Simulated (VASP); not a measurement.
# PtBr2 (rutile type (invented)) (P4_2/mnm) in VASP: single point with LDA

Aim: the single point of PtBr2 (rutile type (invented)) with LDA.

Program: VASP 6.6.1. These are calculated values, not measurements. Logs are shortened: lines on timing, memory, paths and dates and some standing lists are left out, and cuts for length are marked.

## 1. The cell of the first run

It takes space group P4_2/mnm (No. 136, tetragonal). The conventional cell has a = 6.759 Å, b = 6.759 Å, c = 3.592 Å, α = 90.00°, β = 90.00°, γ = 90.00°. Pt (site symmetry mmm) has 6 Br at 2.43 to 3.14 Å within 3.2 Å. Br (site symmetry m2m) has 3 Pt at 2.43 to 3.14 Å within 3.2 Å.

## 2. Single point, LDA

The input, INCAR:

```
ALGO = Normal ; EDIFF = 1E-7
ENCUT = 520 ; ISIF = 2
ISMEAR = 0 ; LASPH = True
LCHARG = False ; LREAL = False
LWAVE = False ; NBANDS = 33
NELM = 60 ; PREC = Accurate
SIGMA = 0.01
```

The input, KPOINTS:

```
k-points
0
Gamma
  4 4 8
```

The input, POSCAR:

```
PtBr2
1.0
    6.7591016295      0.0000000000      0.0000000000
    0.0000000000      6.7591016295      0.0000000000
    0.0000000000      0.0000000000      3.5922104408
Pt Br
2 4
Direct
    0.0000000000      0.0000000000      0.0000000000
    0.5000000000      0.5000000000      0.5000000000
    0.3285139095      0.3285139095      0.0000000000
    0.6714860905      0.6714860905      0.0000000000
    0.8285139095      0.1714860905      0.5000000000
    0.1714860905      0.8285139095      0.5000000000
```

Potentials or basis: VASP PAW LDA potentials, release 64 (Pt, Br).

Launch:

```bash
> cat potpaw_LDA.64/Pt/POTCAR potpaw_LDA.64/Br/POTCAR > POTCAR
> mpirun -np 1 vasp_std > vasp.out
```

OUTCAR:

```text
EDIFF = 1E-7
   ENCUT = 520
   ISIF = 2
   ISMEAR = 0
   LASPH = True
   LREAL = False
   NELM = 60
   PREC = Accurate

 ion  position               nearest neighbor table
   1  0.000  0.000  0.000-   5 2.43   6 2.43   5 2.43   6 2.43   3 3.14   4 3.14
   2  0.500  0.500  0.500-   3 2.43   4 2.43   3 2.43   4 2.43   5 3.14   6 3.14
   3  0.329  0.329  0.000-   2 2.43   2 2.43   1 3.14
   4  0.671  0.671  0.000-   2 2.43   2 2.43   1 3.14
   5  0.829  0.171  0.500-   1 2.43   1 2.43   2 3.14
   6  0.171  0.829  0.500-   1 2.43   1 2.43   2 3.14

  LATTYP: Found a simple tetragonal cell.
 ALAT       =     6.7591016295
 C/A-ratio  =     0.5314627058

  Lattice vectors:

 A1 = (   6.7591016295,   0.0000000000,   0.0000000000)
 A2 = (   0.0000000000,   6.7591016295,   0.0000000000)
 A3 = (   0.0000000000,   0.0000000000,   3.5922104408)

Analysis of symmetry for initial positions (statically):
=====================================================================
 Subroutine PRICEL returns:
 Original cell was already a primitive cell.

 Routine SETGRP: Setting up the symmetry group for a
 simple tetragonal supercell.

 Subroutine GETGRP returns: Found 16 space group operations
 (whereof  8 operations were pure point group operations)
 out of a pool of 16 trial point group operations.

The static configuration has the point symmetry D_2h.
 The point group associated with its full space group is D_4h.

Analysis of symmetry for dynamics (positions and initial velocities):
=====================================================================
 Subroutine PRICEL returns:
 Original cell was already a primitive cell.

 Routine SETGRP: Setting up the symmetry group for a
 simple tetragonal supercell.

 Subroutine GETGRP returns: Found 16 space group operations
 (whereof  8 operations were pure point group operations)
 out of a pool of 16 trial point group operations.

The dynamic configuration has the point symmetry D_2h.
 The point group associated with its full space group is D_4h.

 Subroutine INISYM returns: Found 16 space group operations
 (whereof  8 operations are pure point group operations),
 and found     1 'primitive' translations

----------------------------------------------------------------------------------------

                                     Primitive cell

  volume of cell :     164.1118

  direct lattice vectors                    reciprocal lattice vectors
     6.759101629  0.000000000  0.000000000     0.147948656  0.000000000  0.000000000
     0.000000000  6.759101629  0.000000000     0.000000000  0.147948656  0.000000000
     0.000000000  0.000000000  3.592210441     0.000000000  0.000000000  0.278380127

  length of vectors
     6.759101629  6.759101629  3.592210441     0.147948656  0.147948656  0.278380127

  position of ions in fractional coordinates (direct lattice)
     0.000000000  0.000000000  0.000000000
     0.500000000  0.500000000  0.500000000
     0.328513910  0.328513910  0.000000000
     0.671486090  0.671486090  0.000000000
     0.828513910  0.171486090  0.500000000
     0.171486090  0.828513910  0.500000000

  ion indices of the primitive-cell ions
   primitive index   ion index
                 1           1
                 2           2
                 3           3
                 4           4
                 5           5
                 6           6

----------------------------------------------------------------------------------------

 KPOINTS: k-points

Automatic generation of k-mesh.
 Grid dimensions read from file:
 generate k-points for:    4    4    8

 Generating k-lattice:

  Cartesian coordinates                     Fractional coordinates (reciprocal lattice)
     0.036987164  0.000000000  0.000000000     0.250000000  0.000000000  0.000000000
     0.000000000  0.036987164  0.000000000     0.000000000  0.250000000  0.000000000
     0.000000000  0.000000000  0.034797516     0.000000000  0.000000000  0.125000000

  Length of vectors
     0.036987164  0.036987164  0.034797516

  Shift w.r.t. Gamma in fractional coordinates (k-lattice)
     0.000000000  0.000000000  0.000000000

 Subroutine IBZKPT returns following result:
 ===========================================

 Found     30 irreducible k-points:

 Following reciprocal coordinates:
            Coordinates               Weight
  0.000000  0.000000  0.000000      1.000000
  0.250000  0.000000  0.000000      4.000000
  0.500000  0.000000  0.000000      2.000000
  0.250000  0.250000  0.000000      4.000000
  0.500000  0.250000  0.000000      4.000000
  0.500000  0.500000  0.000000      1.000000
[... 16 lines left out ...]
  0.500000  0.250000  0.375000      8.000000
  0.500000  0.500000  0.375000      2.000000
 [... further k-points ...]
   k-points           NKPTS =     30   k-points in BZ     NKDIM =     30   number of bands    NBANDS=     33
   number of dos      NEDOS =    301   number of ions     NIONS =      6
   total plane-waves  NPLWV =  70000
   dimension x,y,z NGX =    50 NGY =   50 NGZ =   28
   dimension x,y,z NGXF=   100 NGYF=  100 NGZF=   56
   ions per type =               2   4
   NGX,Y,Z   is equivalent  to a cutoff of  12.30, 12.30, 12.96 a.u.
   NGXF,Y,Z  is equivalent  to a cutoff of  24.60, 24.60, 25.92 a.u.
 SYSTEM =  unknown system
   PREC   = accura    normal or accurate (medium, high low for compatibility)
   ISTART =      0    job   : 0-new  1-cont  2-samecut
   ICHARG =      2    charge: 1-file 2-atom 10-const
   ISPIN  =      1    spin polarized calculation?
   LNONCOLLINEAR =      F non collinear calculations
   LSORBIT =      F    spin-orbit coupling
   LASPH  =      T    aspherical Exc in radial PAW
   ENCUT  =  520.0 eV  38.22 Ry    6.18 a.u.  12.57 12.57  6.68*2*pi/ulx,y,z
   NELM   =     60;   NELMIN=  2; NELMDL= -5     # of ELM steps
   EDIFF  = 0.1E-06   stopping-criterion for ELM
   LREAL  =      F    real-space projection
   EDIFFG = 0.1E-05   stopping-criterion for IOM
   NSW    =      0    number of steps for IOM
   IBRION =     -1    ionic relax: 0-MD 1-quasi-New 2-CG
   NFREE  =      0    steps in history (QN), initial steepest desc. (CG)
   ISIF   =      2    stress and relaxation
   ISYM   =      2    0-nonsym 1-usesym 2-fastsym
   POTIM  = 0.5000    time-step for ionic-motion
   TEBEG  =    0.0;   TEEND  =   0.0 temperature during run
   PSTRESS=    0.0 pullay stress
   NELECT =      48.0000    total number of electrons
   NUPDOWN=      -1.0000    fix difference up-down
   EMIN   =  10.00;   EMAX   =-10.00  energy-range for DOS
   EFERMI =   0.00;   METHOD = LEGACY
   ISMEAR =     0;   SIGMA  =   0.01  broadening in eV -4-tet -1-fermi 0-gaus
   EFERMI_NEDOS =   21; number of points for ismear=-14 and -15
   IALGO  =     38    algorithm
   IMIX   =      4    mixing-type and parameters
     AMIX     =   0.40;   BMIX     =  1.00
     AMIX_MAG =   1.60;   BMIX_MAG =  1.00
  volume/ion in A,a.u.               =      27.35       184.58
  Fermi-wavevector in a.u.,A,eV,Ry     =   1.086698  2.053561 16.067276  1.180911
  Thomas-Fermi vector in A             =   2.222840
   LORBIT       =      0    0 simple, 1 ext, 2 COOP (PROOUT), +10 PAW based schemes
   GGA     = CA    functional components
   LHFCALC =     F    Hartree Fock is set to
   AEXX    =    0.0000 exact exchange contribution
   IVDW    =     0    specifies the selected vdW correction
   LEPSILON=     F    determine dielectric tensor
   LRPA    =     F    only Hartree local field effects (RPA)
 non-spin polarized calculation
 Gauss-broadening in eV      SIGMA  =   0.01
  energy-cutoff  :      520.00
  volume of cell :      164.11
 maximum number of plane-waves:      4450
   NGX = 25   NGY = 25   NGZ = 13

 number of electron      47.9999993 magnetization

 Free energy of the ion-electron system (eV)
  ---------------------------------------------------
  ext. energy  EPLUGINS =         0.00000000
  ---------------------------------------------------
  free energy    TOTEN  =       -24.20798331 eV

  energy without entropy =      -24.20798331  energy(sigma->0) =      -24.20798331

 E-fermi :   2.6349     XC(G=0):  -9.3090

 val. band max:        2.5425195076   @ k =   0.2500   0.0000   0.0000
 cond. band min:       3.4391911899   @ k =   0.0000   0.0000   0.2500
 fundamental gap:      0.8966716823
 Fermi energy:         2.6349114606

 k-point     1 :       0.0000    0.0000    0.0000
  band No.  band energies     occupation
      1     -13.7136      2.00000
      2     -13.3041      2.00000
      3     -12.7321      2.00000
      4     -12.7321      2.00000
      5      -4.2187      2.00000
      6      -3.5771      2.00000
[... 25 lines left out ...]
     32       9.9532      0.00000
     33       9.9532      0.00000

 k-point     2 :       0.2500    0.0000    0.0000
  band No.  band energies     occupation
      1     -13.6604      2.00000
      2     -13.3731      2.00000
      3     -12.7282      2.00000
      4     -12.7262      2.00000
      5      -4.1114      2.00000
      6      -3.6623      2.00000
[... 25 lines left out ...]
     32       9.7194      0.00000
     33       9.9098      0.00000

 k-point     3 :       0.5000    0.0000    0.0000
  band No.  band energies     occupation
      1     -13.5241      2.00000
      2     -13.5241      2.00000
      3     -12.7228      2.00000
      4     -12.7228      2.00000
      5      -3.8758      2.00000
      6      -3.8758      2.00000
[... 25 lines left out ...]
     32       9.4078      0.00000
     33      10.5903      0.00000

 k-point     4 :       0.2500    0.2500    0.0000
  band No.  band energies     occupation
      1     -13.6185      2.00000
      2     -13.4142      2.00000
      3     -12.7383      2.00000
      4     -12.7226      2.00000
      5      -4.0370      2.00000
      6      -3.7232      2.00000
[... 25 lines left out ...]
     32       9.6876      0.00000
     33      10.2014      0.00000

 k-point     5 :       0.5000    0.2500    0.0000
  band No.  band energies     occupation
      1     -13.5161      2.00000
      2     -13.5161      2.00000
      3     -12.7335      2.00000
      4     -12.7335      2.00000
      5      -3.8735      2.00000
      6      -3.8735      2.00000
[... 604 lines left out ...]
 k-point    22 :       0.2500    0.2500    0.3750
  band No.  band energies     occupation
      1     -12.9870      2.00000
      2     -12.8912      2.00000
      3     -12.7940      2.00000
      4     -12.7825      2.00000
      5      -3.8821      2.00000
      6      -3.7203      2.00000
[... 25 lines left out ...]
     32       9.9648      0.00000
     33      10.3252      0.00000

 k-point    23 :       0.5000    0.2500    0.3750
  band No.  band energies     occupation
      1     -12.9374      2.00000
      2     -12.9374      2.00000
      3     -12.7901      2.00000
      4     -12.7901      2.00000
      5      -3.8175      2.00000
      6      -3.8175      2.00000
[... 25 lines left out ...]
     32       9.7463      0.00000
     33      10.6022      0.00000

 k-point    24 :       0.5000    0.5000    0.3750
  band No.  band energies     occupation
      1     -12.9294      2.00000
      2     -12.9294      2.00000
      3     -12.7981      2.00000
      4     -12.7981      2.00000
      5      -3.8252      2.00000
      6      -3.8252      2.00000
[... 25 lines left out ...]
     32      10.1182      0.00000
     33      11.2978      0.00000

 [... further k-points ...]
[... 5 lines left out ...]
  --------------------------------------------------------------------------------------
  -------------------------------------------------------------------------------------
  Total        0.1170918      0.1170918      0.3899119      0.0000000      0.0000000      0.0000000
  in kB        1.1431349      1.1431349      3.8066005      0.0000000      0.0000000      0.0000000
  external PRESSURE =       2.0309568 kB  Pullay stress =       0.0000000 kB

 VOLUME and BASIS-vectors are now :
 -----------------------------------------------------------------------------
  energy-cutoff  :      520.00
  volume of cell :      164.11
      direct lattice vectors                 reciprocal lattice vectors
     6.759101629  0.000000000  0.000000000     0.147948656  0.000000000  0.000000000
     0.000000000  6.759101629  0.000000000     0.000000000  0.147948656  0.000000000
     0.000000000  0.000000000  3.592210441     0.000000000  0.000000000  0.278380127

 POSITION                                       TOTAL-FORCE (eV/Angst)
 -----------------------------------------------------------------------------------
      0.00000      0.00000      0.00000        -0.000000      0.000000     -0.000000
      3.37955      3.37955      1.79611        -0.000000      0.000000     -0.000000
      2.22046      2.22046      0.00000        -0.042420     -0.042420      0.000000
      4.53864      4.53864      0.00000         0.042420      0.042420     -0.000000
      5.60001      1.15909      1.79611        -0.042420      0.042420     -0.000000
      1.15909      5.60001      1.79611         0.042420     -0.042420     -0.000000
 -----------------------------------------------------------------------------------
    total drift:                               -0.000000      0.000000      0.000000

  FREE ENERGIE OF THE ION-ELECTRON SYSTEM (eV)
  ---------------------------------------------------
  free  energy   TOTEN  =       -24.2079833138 eV

  energy  without entropy=      -24.2079833138  energy(sigma->0) =      -24.20798331
```

Wall time 69 s (1 thread of Intel Xeon Platinum 8559C (Emerald Rapids), shared host); peak memory 0.29 GiB.

What came out:

| Quantity | Value |
| --- | --- |
| Free energy | -24.2080 eV |
| Pressure | 0.2 GPa |
| Largest force | 0.060 eV/Å |
| Band gap on the k mesh | 0.90 eV, indirect (least direct gap 1.11 eV) |

Forces in eV/Å, atoms in the order of the input:
```
Pt   0.000  0.000  0.000
Pt   0.000  0.000  0.000
Br  -0.042 -0.042  0.000
Br   0.042  0.042  0.000
Br  -0.042  0.042  0.000
Br   0.042 -0.042  0.000
```

Stress tensor (GPa, compression positive):
```
0.11 0.00 0.00
0.00 0.11 0.00
0.00 0.00 0.38
```

Levels at points of the mesh, in eV from the valence-band top:
```tsv
k point	band 22	band 23	band 24	band 25	band 26	band 27
(0.00, 0.00, 0.00)	-0.30	-0.21	-0.21	1.81	1.81	3.26
(0.50, 0.00, 0.00)	-0.30	-0.17	-0.17	1.76	1.76	4.10
(0.50, 0.50, 0.00)	-0.94	-0.16	-0.16	1.79	1.79	4.91
(0.00, 0.00, 0.50)	-0.77	-0.21	-0.21	1.26	1.26	3.95
(0.50, 0.00, 0.50)	-1.10	-0.22	-0.22	1.96	1.96	4.42
(0.50, 0.50, 0.50)	-0.66	-0.34	-0.34	1.30	1.30	3.71
```

Caveat: spin-orbit coupling is left out, which moves the levels of the heavy elements.
